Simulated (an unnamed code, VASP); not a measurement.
**Be3NF3: VASP beside the unnamed code**

File INCAR:

```
ALGO     = Fast           # electronic algorithm
EDIFF    = 1E-6           # SCF threshold, eV
EDIFFG   = -0.05          # ionic threshold
ENCUT    = 600            # plane-wave cutoff, eV
GGA      = PE             # functional
IBRION   = 2              # ionic algorithm
ISIF     = 3              # what is computed and relaxed
ISMEAR   = 0              # smearing method
LASPH    = True           # aspherical terms in the spheres
LCHARG   = False          # write CHGCAR
LREAL    = False          # projectors in reciprocal space
LWAVE    = False          # write WAVECAR
NELM     = 100            # most SCF steps
NSW      = 100            # ionic steps
PREC     = Accurate       # precision mode
SIGMA    = 0.1            # smearing width, eV
```

File KPOINTS:

```
k-points
0
Gamma
  6 6 6
```

POSCAR

```
Be3NF3
1.0
    3.5312962406      0.0000000000      0.0000000000
    0.0000000000      3.5312962406      0.0000000000
    0.0000000000      0.0000000000      3.5312962406
Be N F
3 1 3
Direct
    0.0000000000      0.5000000000      0.5000000000
    0.5000000000      0.0000000000      0.5000000000
    0.5000000000      0.5000000000      0.0000000000
    0.5000000000      0.5000000000      0.5000000000
    0.5000000000      0.0000000000      0.0000000000
    0.0000000000      0.5000000000      0.0000000000
    0.0000000000      0.0000000000      0.5000000000
```

Input for the unnamed code:

```yaml
crystal:
  lattice:
    - [3.5312962406, 0.0, 0.0]
    - [0.0, 3.5312962406, 0.0]
    - [0.0, 0.0, 3.5312962406]
  atoms:
    - { symbol: Be, position: [0.0, 0.5, 0.5] }
    - { symbol: Be, position: [0.5, 0.0, 0.5] }
    - { symbol: Be, position: [0.5, 0.5, 0.0] }
    - { symbol: "N", position: [0.5, 0.5, 0.5] }
    - { symbol: F, position: [0.5, 0.0, 0.0] }
    - { symbol: F, position: [0.0, 0.5, 0.0] }
    - { symbol: F, position: [0.0, 0.0, 0.5] }
basis:
  ecutwfc: 420
kpoints:
  mp_grid: { grid: [6, 6, 6] }
hamiltonian:
  xc: pbe
scf:
  occupations: { method: gaussian, width: 0.1 }
output:
  forces: true
  stress: true
  eigenvalues: true
relax:
  adjacent_minimum: "off"
  f_tol: 0.05
  max_steps: 80
  cell: { stress_tol: 0.5 }
```

The cell comes from a database or a generator and needn't be the stable form of this composition.

Alike in both runs: task relaxation of cell and atoms; functional PBE; k mesh 6 × 6 × 6; occupations gaussian, width 0.1 eV; no spin polarisation.

|  | VASP | unnamed code |
| --- | --- | --- |
| version | VASP 6.6.1 | unnamed code |
| potentials or method | VASP PAW PBE potentials, release 64 (Be, N, F) | scalar-relativistic, plane waves, PAW |
| plane-wave cutoff (eV) | 600 | 420 |
| valence electrons in the cell | 32 | 32 |

```csv
,VASP,unnamed code,unnamed code less VASP
"gap on the k mesh at the Fermi level, each at its own relaxed structure (eV)",6.53,6.55,+0.018
relaxed volume (Å³/atom),7.10,7.10,-0.006
relaxed cell length with the largest relative difference (Å),3.677,3.676,-0.0010
energy change over the relaxation (meV/atom),-63,-63,-0.6
```

 A k mesh can miss the band edges.
